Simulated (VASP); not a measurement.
# A VASP study of ZrTa (PBE + D3(BJ)): structure first, properties next, part 2 of 4

What structure does ZrTa take at this level, and what are its properties? The cell is invented: it takes the structure of COD entry 1527321, ZrRu (space group 221 there), with some of its atoms replaced by other elements, volume scaled by an estimate. It may not be a known or stable phase.

VASP 6.6.1, plane waves and PAW; the level of theory is named at each step.

Still holding for the runs below: This run has no spin polarisation. Its electron count is odd, so without a moment it is a metal by construction. The k-mesh is coarse for a metal.

So far. Step 3 (Rough relaxation of the start cell): It ends with forces that vanish by symmetry and a pressure of -0.04 GPa.

## 4. Full relaxation (PBE + D3(BJ))

Level of this step: PBE with D3(BJ); plane waves and PAW (Ta_pv, Zr_sv); invented cell (VASP).

Properties are meant for the cell that this level of theory prefers, so cell and atoms are relaxed first (ISIF = 3) until forces and stress are small; EDIFFG sets the threshold.

The input, INCAR:

```
SYSTEM = ZrTa
PREC = Accurate
ENCUT = 400
EDIFF = 1E-06
NELM = 100
ISMEAR = 1
SIGMA = 0.2
LREAL = .FALSE.
ALGO = Normal
GGA = PE
IVDW = 12
NBANDS = 17
LORBIT = 11
LWAVE = .FALSE.
LCHARG = .FALSE.
IBRION = 2
NSW = 60
ISIF = 3
EDIFFG = -0.01
```

The input, POSCAR:

```
ZrTa
1.0
    3.3820481932      0.0000000000      0.0000000000
    0.0000000000      3.3820481932      0.0000000000
    0.0000000000      0.0000000000      3.3820481932
Ta Zr
1 1
Direct
    0.0000000000      0.0000000000      0.0000000000
    0.5000000000      0.5000000000      0.5000000000
```

The input, KPOINTS:

```
Automatic mesh
0
Gamma
7 7 7
0 0 0
```

PAW data sets: Ta_pv and Zr_sv (PBE family, release 64).

The run is started by

```
mpirun -np 1 vasp_std
```

What it wrote:

```text
[... set-up lines as in an earlier step ...]
 entering main loop
       N       E                     dE             d eps       ncg     rms          rms(c)
DAV:   1     0.169086563978E+03    0.16909E+03   -0.11151E+04   680   0.110E+03
DAV:   2    -0.125131476340E+02   -0.18160E+03   -0.17911E+03   847   0.353E+02
DAV:   3    -0.203654690079E+02   -0.78523E+01   -0.78025E+01  1177   0.587E+01
DAV:   4    -0.205932520668E+02   -0.22778E+00   -0.22745E+00   835   0.735E+00
DAV:   5    -0.205978059360E+02   -0.45539E-02   -0.45525E-02  1033   0.879E-01    0.189E+01
DAV:   6    -0.200136397073E+02    0.58417E+00   -0.94172E-01   735   0.792E+00    0.861E+00
DAV:   7    -0.198753972316E+02    0.13824E+00   -0.56449E-01   800   0.603E+00    0.111E+00
DAV:   8    -0.198749265601E+02    0.47067E-03   -0.39104E-02   906   0.118E+00    0.706E-01
DAV:   9    -0.198757030901E+02   -0.77653E-03   -0.90235E-03   702   0.918E-01    0.139E-01
DAV:  10    -0.198755657645E+02    0.13733E-03   -0.41157E-04   810   0.190E-01    0.344E-02
DAV:  11    -0.198755676591E+02   -0.18946E-05   -0.34406E-05   982   0.490E-02    0.110E-02
DAV:  12    -0.198755681223E+02   -0.46322E-06   -0.50765E-06   805   0.164E-02
   1 F= -.21130955E+02 E0= -.21129652E+02  d E =-.211310E+02
 curvature:   0.00 expect dE= 0.000E+00 dE for cont linesearch  0.000E+00
 trial: gam= 0.00000 g(F)=  0.000E+00 g(S)=  0.195E-01 ort = 0.000E+00 (trialstep = 0.100E+01)
 search vector abs. value=  0.195E-01
 bond charge predicted
       N       E                     dE             d eps       ncg     rms          rms(c)
DAV:   1    -0.201289859351E+02   -0.25342E+00   -0.73287E+00   680   0.284E+01    0.460E+00
DAV:   2    -0.199585661825E+02    0.17042E+00   -0.56145E-01   800   0.643E+00    0.163E+00
DAV:   3    -0.199133493309E+02    0.45217E-01   -0.22538E-01   904   0.361E+00    0.890E-01
DAV:   4    -0.199161166321E+02   -0.27673E-02   -0.17088E-02   817   0.653E-01    0.472E-01
DAV:   5    -0.199181755778E+02   -0.20589E-02   -0.17477E-03  1063   0.185E-01    0.275E-01
DAV:   6    -0.199194397767E+02   -0.12642E-02   -0.27588E-03  1028   0.284E-01    0.517E-02
DAV:   7    -0.199194486718E+02   -0.88951E-05   -0.41196E-05   765   0.565E-02    0.103E-02
DAV:   8    -0.199194480012E+02    0.67060E-06   -0.37025E-06   718   0.156E-02
   2 F= -.21126771E+02 E0= -.21124346E+02  d E =0.418411E-02
 trial-energy change:    0.004184  1 .order    0.004036   -0.019492    0.027565
 step:   0.4097(harm=  0.4142)  dis= 0.00000  next Energy=   -21.134937 (dE=-0.398E-02)
 bond charge predicted
       N       E                     dE             d eps       ncg     rms          rms(c)
DAV:   1    -0.199743269557E+02   -0.54878E-01   -0.25501E+00   680   0.165E+01    0.285E+00
DAV:   2    -0.199121413873E+02    0.62186E-01   -0.18249E-01   792   0.373E+00    0.935E-01
DAV:   3    -0.198971597196E+02    0.14982E-01   -0.80283E-02   933   0.214E+00    0.565E-01
DAV:   4    -0.198982708449E+02   -0.11111E-02   -0.58178E-03   822   0.386E-01    0.292E-01
DAV:   5    -0.198990638545E+02   -0.79301E-03   -0.67578E-04  1067   0.123E-01    0.157E-01
DAV:   6    -0.198994964387E+02   -0.43258E-03   -0.91367E-04  1015   0.170E-01    0.288E-02
DAV:   7    -0.198995024645E+02   -0.60258E-05   -0.17297E-05   752   0.365E-02    0.325E-03
DAV:   8    -0.198995033095E+02   -0.84499E-06   -0.10349E-06   500   0.858E-03
   3 F= -.21134910E+02 E0= -.21133186E+02  d E =-.395533E-02
 curvature:  -0.21 expect dE=-0.775E-08 dE for cont linesearch -0.775E-08
 trial: gam= 0.00000 g(F)=  0.220E-68 g(S)=  0.374E-07 ort =-0.270E-04 (trialstep = 0.882E+00)
 search vector abs. value=  0.375E-07
 reached required accuracy - stopping structural energy minimisation
```

Elapsed: 6.8 s, on 1 MPI rank of Intel Xeon 6975P-C (Granite Rapids), shared host; peak memory 0.15 GiB.

OUTCAR, selected parts (step 4):

```text
  LATTYP: Found a simple cubic cell.
 ALAT       =     3.3820481932

The static configuration has the point symmetry O_h .

 Found     20 irreducible k-points:

   k-points           NKPTS =     20   k-points in BZ     NKDIM =     20   number of bands    NBANDS=     17

   ENCUT  =  400.0 eV  29.40 Ry    5.42 a.u.   5.52  5.52  5.52*2*pi/ulx,y,z

   NELECT =      23.0000    total number of electrons

 Edisp (eV)   -1.20732

 E-fermi :   7.7333

 k-point     1 :       0.0000    0.0000    0.0000
  band No.  band energies     occupation
    ...
      6     -18.0085      2.00000
      7     -18.0085      2.00000
      8       1.0970      2.00000
      9       4.4348      2.00000
     10       4.4348      2.00000
     11       8.6854     -0.00000
     12       8.6854     -0.00000
     13       8.6854     -0.00000
     14      11.7191     -0.00000
     15      11.7191     -0.00000
    ...

 k-point     2 :       0.1429    0.0000    0.0000
  band No.  band energies     occupation
    ...
      6     -18.0100      2.00000
      7     -18.0100      2.00000
      8       1.5111      2.00000
      9       4.6573      2.00000
     10       4.7557      2.00000
     11       8.6258     -0.00000
     12       8.6258     -0.00000
     13       8.8739     -0.00000
     14      11.0368     -0.00000
     15      11.9497      0.00000
    ...

 Edisp (eV)   -1.23541

  Total      -0.00072    -0.00072    -0.00072    -0.00000    -0.00000    -0.00000
  in kB      -0.02932    -0.02932    -0.02932    -0.00000    -0.00000    -0.00000
  external pressure =       -0.03 kB  Pullay stress =        0.00 kB

  energy-cutoff  :      400.00
  volume of cell :       39.28
      direct lattice vectors                 reciprocal lattice vectors
     3.399393326 -0.000000000  0.000000000     0.294170137  0.000000000  0.000000000
     0.000000000  3.399393326 -0.000000000     0.000000000  0.294170137  0.000000000
    -0.000000000  0.000000000  3.399393326    -0.000000000  0.000000000  0.294170137

 POSITION                                       TOTAL-FORCE (eV/Angst)
 -----------------------------------------------------------------------------------
      0.00000      0.00000      0.00000         0.000000      0.000000      0.000000
      1.69970      1.69970      1.69970        -0.000000      0.000000      0.000000
 -----------------------------------------------------------------------------------
    total drift:                                0.000000      0.000000     -0.000000

  FREE ENERGIE OF THE ION-ELECTRON SYSTEM (eV)
  ---------------------------------------------------
  free  energy   TOTEN  =       -21.1349101939 eV

  energy  without entropy=      -21.1297371488  energy(sigma->0) =      -21.13318585

 total charge
# of ion       s       p       d       tot
------------------------------------------
    1        0.383   6.110   2.377   8.869
    2        2.232   5.980   1.788   9.999
--------------------------------------------------
tot          2.614  12.089   4.165  18.868

[... 3 parts as in an earlier step ...]

[... 7 further parts left out ...]
```

Relaxation path:

```
step  energy less that of the first step (eV)  largest force (eV/Å)  pressure (GPa)  volume (Å³)
   1                                   0.0000                0.0000            2.15        38.68
   2                                   0.0042                0.0000           -2.93        40.16
   3                                  -0.0040                0.0000            0.00        39.28
```

```
conventional cell, symmetrised  before  after  change
                         a (Å)   3.382  3.399  +0.5 %
                         b (Å)   3.382  3.399  +0.5 %
                         c (Å)   3.382  3.399  +0.5 %
              volume (Å³/atom)   19.34  19.64  +1.5 %
```

Final coordinates:

```cif
data_structure
_symmetry_space_group_name_H-M 'P 1'
_symmetry_Int_Tables_number 1
_cell_length_a 3.3994
_cell_length_b 3.3994
_cell_length_c 3.3994
_cell_angle_alpha 90.000
_cell_angle_beta 90.000
_cell_angle_gamma 90.000
_cell_volume 39.28
loop_
_atom_site_label
_atom_site_type_symbol
_atom_site_fract_x
_atom_site_fract_y
_atom_site_fract_z
_atom_site_occupancy
Ta1 Ta 0.00000 0.00000 0.00000 1
Zr2 Zr 0.50000 0.50000 0.50000 1
```

This step gave:

```yaml
irreducible_k_points: 20
fermi_energy: 7.733 eV
pressure: -0.002932 GPa
scf_cycles_over_all_ionic_steps: 28
```

It ends with forces that vanish by symmetry and a pressure of 0.00 GPa.

## 5. Second relaxation

A relaxation keeps the plane waves of the cell it began with, so it is repeated from the new cell, on a basis made for it.

INCAR is that of step 4.

The input, POSCAR:

```
ZrTa
1.0
    3.3993933262      0.0000000000      0.0000000000
    0.0000000000      3.3993933262      0.0000000000
    0.0000000000      0.0000000000      3.3993933262
Ta Zr
1 1
Direct
    0.0000000000      0.0000000000      0.0000000000
    0.5000000000      0.5000000000      0.5000000000
```

KPOINTS is that of step 4.

The run is started by

```
mpirun -np 1 vasp_std
```

What it wrote:

```text
[... set-up lines as in an earlier step ...]
 entering main loop
       N       E                     dE             d eps       ncg     rms          rms(c)
DAV:   1     0.166344837816E+03    0.16634E+03   -0.10993E+04   680   0.111E+03
DAV:   2    -0.122825627844E+02   -0.17863E+03   -0.17629E+03   839   0.350E+02
DAV:   3    -0.203909573736E+02   -0.81084E+01   -0.79718E+01  1135   0.604E+01
DAV:   4    -0.206403564325E+02   -0.24940E+00   -0.24923E+00   862   0.774E+00
DAV:   5    -0.206445674551E+02   -0.42110E-02   -0.42106E-02   958   0.862E-01    0.183E+01
DAV:   6    -0.200423621726E+02    0.60221E+00   -0.98457E-01   737   0.801E+00    0.828E+00
DAV:   7    -0.199007370373E+02    0.14163E+00   -0.58042E-01   837   0.603E+00    0.112E+00
DAV:   8    -0.198996714386E+02    0.10656E-02   -0.38191E-02   931   0.118E+00    0.699E-01
DAV:   9    -0.199004278010E+02   -0.75636E-03   -0.90605E-03   710   0.916E-01    0.136E-01
DAV:  10    -0.199002673719E+02    0.16043E-03   -0.48661E-04   826   0.194E-01    0.350E-02
DAV:  11    -0.199002692525E+02   -0.18806E-05   -0.33005E-05   952   0.496E-02    0.109E-02
DAV:  12    -0.199002699484E+02   -0.69594E-06   -0.30510E-06   778   0.139E-02
   1 F= -.21135677E+02 E0= -.21133953E+02  d E =-.211357E+02
 curvature:   0.00 expect dE= 0.000E+00 dE for cont linesearch  0.000E+00
 trial: gam= 0.00000 g(F)=  0.000E+00 g(S)=  0.126E-06 ort = 0.000E+00 (trialstep = 0.100E+01)
 search vector abs. value=  0.126E-06
 reached required accuracy - stopping structural energy minimisation
```

Wall time 3.2 s (1 MPI rank); peak memory 0.15 GiB.

OUTCAR, selected parts (step 5):

```text
   ENCUT  =  400.0 eV  29.40 Ry    5.42 a.u.   5.54  5.54  5.54*2*pi/ulx,y,z

   NELECT =      23.0000    total number of electrons

 E-fermi :   7.7333

 k-point     1 :       0.0000    0.0000    0.0000
  band No.  band energies     occupation
    ...
      6     -18.0084      2.00000
      7     -18.0084      2.00000
      8       1.0967      2.00000
      9       4.4348      2.00000
     10       4.4348      2.00000
     11       8.6854     -0.00000
     12       8.6854     -0.00000
     13       8.6854     -0.00000
     14      11.7191     -0.00000
     15      11.7191     -0.00000
    ...

 Edisp (eV)   -1.23541

  Total       0.00132     0.00132     0.00132    -0.00000    -0.00000     0.00000
  in kB       0.05390     0.05390     0.05390    -0.00000    -0.00000     0.00000
  external pressure =        0.05 kB  Pullay stress =        0.00 kB

 POSITION                                       TOTAL-FORCE (eV/Angst)
 -----------------------------------------------------------------------------------
      0.00000      0.00000      0.00000         0.000000      0.000000      0.000000
      1.69970      1.69970      1.69970         0.000000      0.000000      0.000000
 -----------------------------------------------------------------------------------
    total drift:                                0.000000      0.000000     -0.000000

  FREE ENERGIE OF THE ION-ELECTRON SYSTEM (eV)
  ---------------------------------------------------
  free  energy   TOTEN  =       -21.1356768328 eV

  energy  without entropy=      -21.1305039434  energy(sigma->0) =      -21.13395254

[... 5 parts as in an earlier step ...]

[... 12 further parts left out ...]
```

Little changed from the start: no atom moved by 0.005 Å and no cell edge by 0.1 %.

Numbers from this step:

| Quantity | Value |
| --- | --- |
| free energy (TOTEN) | -21.14 eV |
| pressure | 0.005390 GPa |
| SCF cycles over all ionic steps | 12 |

It ends with forces that vanish by symmetry and a pressure of 0.01 GPa. The volume moved by under 0.01 %: the run met its threshold at the first step.

## 6. Density, ELF and potential (PBE + D3(BJ))

The relaxed cell gets a fresh self-consistent run, on a basis set for its own volume, to fix the density and to check the remaining stress.

INCAR: that of step 5 with these lines changed.

```diff
@@ -14,6 +14,5 @@
 LWAVE = .FALSE.
-LCHARG = .FALSE.
-IBRION = 2
-NSW = 60
-ISIF = 3
-EDIFFG = -0.01
+LCHARG = .TRUE.
+ISIF = 2
+LELF = .TRUE.
+LVHAR = .TRUE.
```

POSCAR is that of step 5.

KPOINTS is that of step 5.

The run is started by

```
mpirun -np 1 vasp_std
```

What it wrote:

```text
[... set-up lines as in an earlier step ...]
 entering main loop
       N       E                     dE             d eps       ncg     rms          rms(c)
[... 12 cycles as in an earlier step ...]
   1 F= -.21135677E+02 E0= -.21133953E+02  d E =-.517289E-02
```

Wall time 3.4 s (1 MPI rank); peak memory 0.15 GiB.

From OUTCAR (step 6):

```text
   NELECT =      23.0000    total number of electrons

 E-fermi :   7.7333

 Edisp (eV)   -1.23541

[... 20 parts as in an earlier step ...]

[... 2 further parts left out ...]
```

Numbers from this step:

```yaml
scf_cycles: 12
```

Valence electrons inside each PAW sphere by angular momentum. Sphere charges, by row:

```
atom  s (e)  p (e)  d (e)  tot (e)
 Ta1  0.383   6.11  2.377    8.869
 Zr2  2.232   5.98  1.788    9.999
```

Electrostatic potential energy in the ac plane at fractional y = 0.000, with atoms of Ta within 0.2 Å of it. With pseudopotentials it is smooth inside the atoms' cores, unlike the true potential.

Values in eV, 14 rows by 14 columns, each cell a mean:
```
-23 -23 -20 -15 -10  -3   1   2   0  -5 -11 -16 -20 -23
-21 -20 -17 -13  -8  -2   1   2   1  -3  -9 -14 -18 -20
-17 -16 -13 -10  -5  -1   1   2   1  -1  -6 -11 -14 -16
-12 -11  -9  -5  -2   1   2   2   2   0  -2  -6  -9 -11
 -5  -5  -3  -1   0   1   1   2   1   1   0  -1  -3  -5
  0   0   1   1   2   1   1   1   1   1   2   1   1   0
  2   2   2   2   2   2   1   1   1   2   2   2   2   2
  0   1   1   1   2   1   1   1   1   1   2   1   1   1
 -4  -3  -2   0   1   1   1   2   1   1   1  -1  -2  -3
-11 -10  -8  -4  -1   1   2   2   2   0  -2  -5  -8 -10
-16 -15 -13 -10  -4   0   1   2   1  -1  -5 -10 -13 -15
-21 -19 -16 -13  -8  -2   1   2   1  -3  -9 -13 -17 -20
-23 -22 -19 -15 -10  -3   1   2   0  -5 -11 -16 -20 -23
-23 -23 -21 -16 -11  -4   0   2   0  -5 -12 -17 -21 -23
```
Columns run along a (3.4 Å; values clipped at the 3rd and 97th percentile), rows up along c (3.4 Å). Atoms in or near the plane, at fractional coordinates: Ta at (0.00, 0.00).

Valence density in the ac plane at fractional y = 0.000, with atoms of Ta within 0.2 Å of it. It is the smooth field of the valence electrons, not physical close to the nuclei.

Values in e/Å³, 14 rows by 14 columns, each cell a mean:
```
4.0 3.6 2.7 1.4 0.5 0.3 0.2 0.2 0.2 0.3 0.7 1.6 2.8 3.8
3.1 2.7 1.9 1.0 0.4 0.3 0.2 0.2 0.2 0.3 0.5 1.1 2.0 2.8
1.8 1.5 1.0 0.6 0.3 0.2 0.2 0.2 0.2 0.2 0.3 0.6 1.1 1.6
0.7 0.6 0.5 0.3 0.3 0.2 0.2 0.2 0.2 0.2 0.3 0.3 0.5 0.7
0.3 0.3 0.3 0.2 0.2 0.2 0.2 0.2 0.2 0.2 0.2 0.2 0.3 0.3
0.2 0.2 0.2 0.2 0.2 0.2 0.2 0.2 0.2 0.2 0.2 0.2 0.2 0.2
0.2 0.2 0.2 0.2 0.2 0.2 0.2 0.2 0.2 0.2 0.2 0.2 0.2 0.2
0.2 0.2 0.2 0.2 0.2 0.2 0.2 0.2 0.2 0.2 0.2 0.2 0.2 0.2
0.3 0.3 0.3 0.2 0.2 0.2 0.2 0.2 0.2 0.2 0.2 0.2 0.3 0.3
0.6 0.5 0.4 0.3 0.2 0.2 0.2 0.2 0.2 0.2 0.3 0.3 0.4 0.5
1.6 1.3 0.9 0.5 0.3 0.2 0.2 0.2 0.2 0.2 0.3 0.6 1.0 1.4
2.9 2.6 1.8 0.9 0.4 0.3 0.2 0.2 0.2 0.3 0.5 1.0 1.9 2.7
3.9 3.5 2.6 1.3 0.5 0.3 0.2 0.2 0.2 0.3 0.6 1.5 2.7 3.6
4.3 3.9 2.9 1.6 0.6 0.3 0.2 0.2 0.2 0.3 0.7 1.8 3.1 4.0
```
Columns run along a (3.4 Å), rows up along c (3.4 Å). Atoms in or near the plane, at fractional coordinates: Ta at (0.00, 0.00).

ELF in the ac plane at fractional y = 0.000, with atoms of Ta within 0.2 Å of it. It is the smooth field of the valence electrons, not physical close to the nuclei.

Ten even steps from '0' (0.00) to '9' (0.54):
```
00377436886347730
13687447997447863
67885458998545887
77754469999644577
44444689999864444
33456888778886543
56789987667899876
88999976556799998
88999976556799998
56789987667899876
33456888778886543
44444689999864444
77754469999644577
67885458998545887
13687447997447863
00377436886347730
00167435885347610
```
Columns run along a (3.4 Å), rows up along c (3.4 Å). Atoms in or near the plane, at fractional coordinates: Ta at (0.00, 0.00).

In this run the pressure is 0.01 GPa, small enough to go on.

[end of part 2 of 4]

[Lines on the potential files, build, host, timing and source positions are cut from VASP's logs without a mark.]

[Logs are printed without paths, hosts, clocks, repeated set-up lines and the standing remarks that a program may print on its own settings, such as how far it seeks lower states.]

[Hosts, paths, dates, database ids (printed as entryN), source tags and the programs' standing remarks are cut or masked in the printed files.]

[A measured line is paired with the nearest computed mode of its activity, which favours agreement.]

[In band tables of VASP the shares of atoms and orbitals are scaled to a sum of 1 inside the atoms' spheres.]
